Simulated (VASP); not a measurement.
Consider the following.

```yaml
crystal:
  lattice:
    - [5.31237, 0.00000, 0.00000]
    - [0.00000, 5.31237, 0.00000]
    - [0.00000, 0.00000, 5.31237]
  atoms:
    - { symbol: Nb, position: [0.25000, 0.00000, 0.50000] }
    - { symbol: Nb, position: [0.50000, 0.25000, 0.00000] }
    - { symbol: Nb, position: [0.50000, 0.75000, 0.00000] }
    - { symbol: Nb, position: [0.75000, 0.00000, 0.50000] }
    - { symbol: Nb, position: [0.00000, 0.50000, 0.75000] }
    - { symbol: Nb, position: [0.00000, 0.50000, 0.25000] }
    - { symbol: Sn, position: [0.50000, 0.50000, 0.50000] }
    - { symbol: Sn, position: [0.00000, 0.00000, 0.00000] }
```

The numbers are results of PBE GGA, VASP's PBE PAW potentials (set 64) (plane waves; VASP), not measurements. Run with 480 eV cut-off, 8×8×8 Γ-centred mesh, first-order Methfessel-Paxton smearing of 0.10 eV, potentials Nb_sv Sn_d.

Unless said otherwise, spin-orbit coupling is left out, though it shifts the bands of the heavy elements here.

Each row applies one change to this cell, which was relaxed at other settings and keeps the small stress of the first row; at a fixed cut-off the stress holds a Pulay part, so it need not integrate to ΔE exactly. In the first row symmetry holds the ions on the ideal cubic sites, although Nb3Sn distorts tetragonally at low temperature. Strain along z frees the Nb atoms of the chains along x and y to pair up, which lowers the energy of the relaxed rows, so ΔE and σzz near zero strain do not follow a single harmonic curve. This soft response is sensitive to k-mesh and smearing, and only one setting of each is used here. Stress is in GPa, positive when the cell is compressed.

| change | ΔE (meV/atom) | σxx | σyy | σzz | largest shear component, with its sign (GPa) | largest force (eV/Å) |
|---|---|---|---|---|---|---|
| none | 0.0 | 0.32 | 0.32 | 0.32 | 0.00 | 0.000 |
| uniaxial strain of -1.0 % along z with the ions relaxed | 0.5 | 2.11 | 2.11 | 1.83 | 0.00 | 0.002 |
| uniaxial strain of +1.5 % along z with the ions relaxed | 0.1 | -2.05 | -2.05 | -2.04 | 0.00 | 0.002 |
| uniaxial strain of -1.5 % along z with the ions relaxed | 2.0 | 2.71 | 2.71 | 3.33 | 0.00 | 0.003 |
| uniaxial strain of +2.0 % along z with the ions relaxed | 1.5 | -2.54 | -2.54 | -3.22 | 0.00 | 0.002 |
| uniaxial strain of -2.0 % along z with the ions relaxed | ? | ? | ? | ? | ? | ? |
| uniaxial strain of +2.5 % along z with the ions relaxed | 3.6 | -3.01 | -3.01 | -4.37 | 0.00 | 0.000 |
| uniaxial strain of -2.5 % along z with the ions relaxed | 7.9 | 3.92 | 3.92 | 6.66 | 0.00 | 0.000 |
| uniaxial strain of +3.0 % along z with the ions relaxed | 6.4 | -3.44 | -3.44 | -5.50 | 0.00 | 0.001 |
| uniaxial strain of -3.0 % along z with the ions relaxed | ? | ? | ? | ? | ? | ? |

Q: What belongs in the gaps?

A: 
- uniaxial strain of -2.0 % along z with the ions relaxed, ΔE (meV/atom): 4.5
- uniaxial strain of -2.0 % along z with the ions relaxed, σxx: 3.32
- uniaxial strain of -2.0 % along z with the ions relaxed, σyy: 3.32
- uniaxial strain of -2.0 % along z with the ions relaxed, σzz: 4.95
- uniaxial strain of -2.0 % along z with the ions relaxed, largest shear component, with its sign (GPa): 0.00
- uniaxial strain of -2.0 % along z with the ions relaxed, largest force (eV/Å): 0.002
- uniaxial strain of -3.0 % along z with the ions relaxed, ΔE (meV/atom): 12.4
- uniaxial strain of -3.0 % along z with the ions relaxed, σxx: 4.52
- uniaxial strain of -3.0 % along z with the ions relaxed, σyy: 4.52
- uniaxial strain of -3.0 % along z with the ions relaxed, σzz: 8.48
- uniaxial strain of -3.0 % along z with the ions relaxed, largest shear component, with its sign (GPa): 0.00
- uniaxial strain of -3.0 % along z with the ions relaxed, largest force (eV/Å): 0.005

Failed runs are left out, and for metals the shear rows, which the mesh's noise covers.

The compound is Nb3Sn in the A15 structure.
